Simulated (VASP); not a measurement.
Computed with PBE GGA, VASP's PBE PAW potentials (set 64) (plane waves; VASP 6.6.1).

VASP input:

**KPOINTS**
```
Regular mesh
0
G
 14 14 14
0 0 0
```

### INCAR
```
GGA = PE
PREC = Accurate
ISIF = 2   ! forces and stress, cell fixed
LMAXMIX = 6   ! l cut-off of mixed one-centre charges
ALGO = Normal   ! blocked Davidson
SIGMA = 0.1
LREAL = .False.
LASPH = .True.
SYSTEM = Ta
LCHARG = .False.
NELM = 100
EDIFF = 1E-7
ENCUT = 480   ! plane-wave cut-off (eV)
ISMEAR = 1   ! Methfessel-Paxton
LWAVE = .False.
```

**POSCAR**
```
Ta
2.8843280
 -0.5783077276   0.5783077276   0.5754305747
  0.5783077276  -0.5783077276   0.5754305747
  0.5725534219   0.5725534219  -0.5754305747
Ta
1
direct
  0.0000000000   0.0000000000   0.0000000000
```

POTCAR, in this order: Ta_pv (PBE.64 set). Program: vasp_std.

What VASP printed:

File OUTCAR:
```
 ion  position               nearest neighbor table
   1  0.000  0.000  0.000-
  LATTYP: Found a face centered orthorhombic cell.
 ALAT       =     3.3194610376
 B/A-ratio  =     1.4071424946
 C/A-ratio  =     1.4212846302
 Subroutine PRICEL returns:
 Original cell was already a primitive cell.
 Subroutine GETGRP returns: Found  8 space group operations
The static configuration has the point symmetry D_2h.
The dynamic configuration has the point symmetry D_2h.
 Subroutine INISYM returns: Found  8 space group operations
 Subroutine IBZKPT returns following result:
 Found    428 irreducible k-points:

 Following reciprocal coordinates:
            Coordinates               Weight
  0.000000  0.000000  0.000000      1.000000
  0.071429 -0.000000  0.000000      8.000000
  0.142857 -0.000000  0.000000      8.000000
  0.214286  0.000000  0.000000      8.000000
  0.285714  0.000000  0.000000      8.000000
  0.357143 -0.000000  0.000000      8.000000
  0.428571  0.000000  0.000000      8.000000
  0.500000 -0.000000  0.000000      4.000000
  0.071429  0.071429  0.000000      4.000000
  0.142857  0.071429 -0.000000      8.000000
  0.214286  0.071429  0.000000      8.000000
  0.285714  0.071429  0.000000      8.000000
  0.357143  0.071429  0.000000      8.000000
  0.428571  0.071429  0.000000      8.000000
  0.500000  0.071429  0.000000      8.000000
 -0.428571  0.071429 -0.000000      8.000000
 -0.357143  0.071429  0.000000      8.000000
 -0.285714  0.071429  0.000000      8.000000
 -0.214286  0.071429  0.000000      8.000000
 -0.142857  0.071429  0.000000      8.000000
 -0.071429  0.071429  0.000000      2.000000
  0.142857  0.142857  0.000000      4.000000
  0.214286  0.142857  0.000000      8.000000
  0.285714  0.142857 -0.000000      8.000000
  0.357143  0.142857  0.000000      8.000000
  0.428571  0.142857  0.000000      8.000000
  0.500000  0.142857  0.000000      8.000000
 -0.428571  0.142857 -0.000000      8.000000
 -0.357143  0.142857  0.000000      8.000000
 -0.285714  0.142857  0.000000      8.000000
 -0.214286  0.142857  0.000000      8.000000
 -0.142857  0.142857  0.000000      2.000000
  0.214286  0.214286  0.000000      4.000000
  0.285714  0.214286  0.000000      8.000000
  0.357143  0.214286 -0.000000      8.000000
  0.428571  0.214286  0.000000      8.000000
  0.500000  0.214286  0.000000      8.000000
 -0.428571  0.214286 -0.000000      8.000000
 -0.357143  0.214286 -0.000000      8.000000
 -0.285714  0.214286 -0.000000      8.000000
   k-points           NKPTS =    428   k-points in BZ     NKDIM =    428   number of bands    NBANDS=      9
   number of dos      NEDOS =    301   number of ions     NIONS =      1
   total plane-waves  NPLWV =  11520
   dimension x,y,z NGX =    24 NGY =   24 NGZ =   20
   dimension x,y,z NGXF=    48 NGYF=   48 NGZF=   40
   ions per type =               1
   PREC   = accura    normal or accurate (medium, high low for compatibility)
   ISTART =      0    job   : 0-new  1-cont  2-samecut
   ICHARG =      2    charge: 1-file 2-atom 10-const
   ISPIN  =      1    spin polarized calculation?
   LNONCOLLINEAR =      F non collinear calculations
   LSORBIT =      F    spin-orbit coupling
   INIWAV =      1    electr: 0-lowe 1-rand  2-diag
   ENCUT  =  480.0 eV  35.28 Ry    5.94 a.u.   5.15  5.15  5.12*2*pi/ulx,y,z
   NELM   =    100;   NELMIN=  2; NELMDL= -5     # of ELM steps
   EDIFF  = 0.1E-06   stopping-criterion for ELM
   LREAL  =      F    real-space projection
   NLSPLINE    = F    spline interpolate recip. space projectors
...
```

**OSZICAR**
```
       N       E                     dE             d eps       ncg     rms          rms(c)
DAV:   1     0.431770119075E+02    0.43177E+02   -0.63521E+03  7720   0.110E+03
DAV:   2    -0.116233134133E+02   -0.54800E+02   -0.54012E+02  9760   0.235E+02
DAV:   3    -0.122809944956E+02   -0.65768E+00   -0.63506E+00  8860   0.258E+01
DAV:   4    -0.122866537181E+02   -0.56592E-02   -0.56459E-02  8696   0.184E+00
DAV:   5    -0.122866960496E+02   -0.42332E-04   -0.42330E-04  8705   0.135E-01    0.132E+01
DAV:   6    -0.119260942170E+02    0.36060E+00   -0.41318E-01  7993   0.781E+00    0.640E+00
DAV:   7    -0.118200254335E+02    0.10607E+00   -0.32063E-01  8100   0.651E+00    0.405E-01
DAV:   8    -0.118186840263E+02    0.13414E-02   -0.16397E-03  8655   0.491E-01    0.929E-02
DAV:   9    -0.118186976677E+02   -0.13641E-04   -0.13831E-04  8377   0.156E-01    0.341E-02
DAV:  10    -0.118186924614E+02    0.52063E-05   -0.36710E-06  8331   0.288E-02    0.673E-03
DAV:  11    -0.118186929873E+02   -0.52587E-06   -0.14506E-07  6526   0.387E-03    0.165E-03
DAV:  12    -0.118186927871E+02    0.20017E-06   -0.82488E-09  4048   0.107E-03    0.852E-05
DAV:  13    -0.118186927790E+02    0.81577E-08   -0.69349E-10  3999   0.320E-04
   1 F= -.11818693E+02 E0= -.11818766E+02  d E =0.221116E-03
```

**OUTCAR**
```
------------------------ aborting loop because EDIFF is reached ----------------------------------------
  FORCE on cell =-STRESS in cart. coord.  units (eV):
  Direction    XX          YY          ZZ          XY          YZ          ZX
  --------------------------------------------------------------------------------------
  Total        0.0028697      0.0028697     -0.0064307      0.1088673     -0.0000000      0.0000000
  in kB        0.2514097      0.2514097     -0.5633880      9.5377582     -0.0000000      0.0000000
  external PRESSURE =      -0.0201896 kB  Pullay stress =       0.0000000 kB
  volume of cell :       18.29
      direct lattice vectors                 reciprocal lattice vectors
    -1.668029171  1.668029171  1.659730519     0.001506306  0.301261256  0.301253724
     1.668029171 -1.668029171  1.659730519     0.301261256  0.001506306  0.301253724
     1.651431866  1.651431866 -1.659730519     0.302767562  0.302767562  0.000000000
 POSITION                                       TOTAL-FORCE (eV/Angst)
 -----------------------------------------------------------------------------------
      0.00000      0.00000      0.00000        -0.000000      0.000000      0.000000
 -----------------------------------------------------------------------------------
    total drift:                                0.000000      0.000000     -0.000000
  FREE ENERGIE OF THE ION-ELECTRON SYSTEM (eV)
  ---------------------------------------------------
  free  energy   TOTEN  =       -11.8186927790 eV

  energy  without entropy=      -11.8189138952  energy(sigma->0) =      -11.81876648
```
(Selected blocks of OUTCAR.)

OUTCAR:
```
 val. band max:        5.3507174054   @ k =  -0.2143   0.0714   0.0714

 cond. band min:       5.3578221806   @ k =  -0.1429   0.3571   0.2143


 Fermi energy:         5.3540773432

 k-point     1 :       0.0000    0.0000    0.0000
  band No.  band energies     occupation
      1     -27.7886      2.00000
      2     -27.7707      2.00000
      3     -27.7529      2.00000
      4      -2.4940      2.00000
      5       6.0195     -0.00000
      6       6.0935     -0.00000
      7       6.1740     -0.00000
      8       9.3169      0.00000
      9       9.3205      0.00000

 k-point     2 :       0.0714   -0.0000    0.0000
  band No.  band energies     occupation
      1     -27.8338      2.00000
      2     -27.7932      2.00000
      3     -27.7640      2.00000
      4      -2.2706      2.00000
      5       5.9299     -0.00000
      6       6.0631     -0.00000
      7       6.3244     -0.00000
      8       9.0906      0.00000
      9       9.3203      0.00000

 k-point     3 :       0.1429   -0.0000    0.0000
  band No.  band energies     occupation
      1     -27.9961      2.00000
      2     -27.8428      2.00000
      3     -27.7694      2.00000
      4      -1.6384      2.00000
      5       5.5692     -0.00953
      6       5.8505     -0.00000
      7       6.9613     -0.00000
      8       8.7210      0.00000
      9       9.3418      0.00000

 k-point     4 :       0.2143    0.0000    0.0000
  band No.  band energies     occupation
      1     -28.2271      2.00000
      2     -27.9157      2.00000
      3     -27.7718      2.00000
      4      -0.7223      2.00000
      5       5.0835      2.00088
      6       5.4581     -0.05755
      7       7.9968      0.00000
      8       8.6497      0.00000
      9       9.4255      0.00000

 k-point     5 :       0.2857    0.0000    0.0000
  band No.  band energies     occupation
      1     -28.4747      2.00000
      2     -27.9959      2.00000
      3     -27.7736      2.00000
...
```

Unless said otherwise, spin-orbit coupling is left out, though it shifts the bands of the heavy elements here.

The compound is Ta in the bcc structure. This cell was strained or had an atom moved on purpose.
